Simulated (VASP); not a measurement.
The cell holds one NbC (rock salt) (100) slab, with vacuum along c, ions free to move until forces fall under 0.03 eV/Å, no reconstruction beyond this cell, dipole correction on.

Data:

```yaml
crystal:
  lattice:
    - [3.16968, 0.00000, 0.00000]
    - [0.00000, 3.16968, 0.00000]
    - [0.00000, 0.00000, 28.49011]
  atoms:
    - { symbol: Nb, position: [0.00000, 0.50000, 0.30843] }
    - { symbol: Nb, position: [0.50000, 0.00000, 0.38336] }
    - { symbol: Nb, position: [0.00000, 0.50000, 0.45973] }
    - { symbol: Nb, position: [0.50000, 0.00000, 0.54027] }
    - { symbol: Nb, position: [0.00000, 0.50000, 0.61664] }
    - { symbol: Nb, position: [0.50000, 0.00000, 0.69157] }
    - { symbol: C, position: [0.00000, 0.50000, 0.38128] }
    - { symbol: C, position: [0.50000, 0.00000, 0.30196] }
    - { symbol: C, position: [0.00000, 0.50000, 0.53861] }
    - { symbol: C, position: [0.50000, 0.00000, 0.46139] }
    - { symbol: C, position: [0.00000, 0.50000, 0.69804] }
    - { symbol: C, position: [0.50000, 0.00000, 0.61872] }
```

Level of theory: PBE GGA, VASP's PBE PAW potentials (set 64) (plane waves; VASP). Settings: 450 eV cut-off, 9×9×1 Γ-centred mesh, first-order Methfessel-Paxton smearing of 0.10 eV, potentials Nb_sv C.

Slab and bulk use different k-meshes, so the surface energy is good to a few per cent at best.

### Question
Predict its surface energy, work function, band gap (on the k-mesh).

### Answer

```json
{
 "surface_energy": "1.37 J/m²",
 "work_function": "3.71 eV",
 "band gap (on the k-mesh)": "none (metal, semimetal or under 0.01 eV)"
}
```

The cell is a thin slab with vacuum, built from NbC (rock salt): (100) face.
